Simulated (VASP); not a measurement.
Data:

```yaml
crystal:
  lattice:
    - [4.60744, 0.00000, 0.00000]
    - [0.00000, 3.08321, 0.00000]
    - [0.00000, 0.00000, 4.83099]
  atoms:
    - { symbol: Zr, position: [0.75000, 0.50000, 0.76630] }
    - { symbol: Zr, position: [0.25000, 0.50000, 0.23370] }
    - { symbol: Rh, position: [0.25000, 0.00000, 0.71321] }
    - { symbol: Rh, position: [0.75000, 0.00000, 0.28679] }
```

Computed with PBEsol GGA, VASP's PBE PAW potentials (set 64) (plane waves; VASP 6.6.1). Numerical set-up: 400 eV cut-off, 8×11×7 Γ-centred mesh, tetrahedra with Blöchl corrections, potentials Zr_sv Rh_pv.

Tabulate the total density of states (states/eV per cell) against energy (eV; zero at the valence-band maximum or, without a gap, the Fermi level), from 10 eV below zero to just above it. The run holds only 32 bands for 54 electrons, too few for the empty states higher up.

```json
[
 {"E (eV)": "-9.98", "DOS (states/eV)": "0.00"},
 {"E (eV)": "-9.46", "DOS (states/eV)": "0.00"},
 {"E (eV)": "-8.84", "DOS (states/eV)": "0.00"},
 {"E (eV)": "-8.31", "DOS (states/eV)": "0.00"},
 {"E (eV)": "-7.69", "DOS (states/eV)": "0.00"},
 {"E (eV)": "-7.17", "DOS (states/eV)": "0.00"},
 {"E (eV)": "-6.65", "DOS (states/eV)": "0.14"},
 {"E (eV)": "-6.02", "DOS (states/eV)": "0.32"},
 {"E (eV)": "-5.50", "DOS (states/eV)": "0.53"},
 {"E (eV)": "-4.98", "DOS (states/eV)": "1.95"},
 {"E (eV)": "-4.35", "DOS (states/eV)": "7.40"},
 {"E (eV)": "-3.83", "DOS (states/eV)": "5.92"},
 {"E (eV)": "-3.31", "DOS (states/eV)": "7.63"},
 {"E (eV)": "-2.68", "DOS (states/eV)": "6.33"},
 {"E (eV)": "-2.16", "DOS (states/eV)": "6.80"},
 {"E (eV)": "-1.53", "DOS (states/eV)": "2.92"},
 {"E (eV)": "-1.01", "DOS (states/eV)": "1.60"},
 {"E (eV)": "-0.49", "DOS (states/eV)": "2.52"},
 {"E (eV)": "0.13", "DOS (states/eV)": "3.60"}
]
```
Within 2 eV below the Fermi level the largest weight inside VASP's projection spheres is Rh d, then Zr d.

The structure comes from a computed database's ZrRh entry (Pmma); how it stands against other phases isn't given here. It was relaxed first.
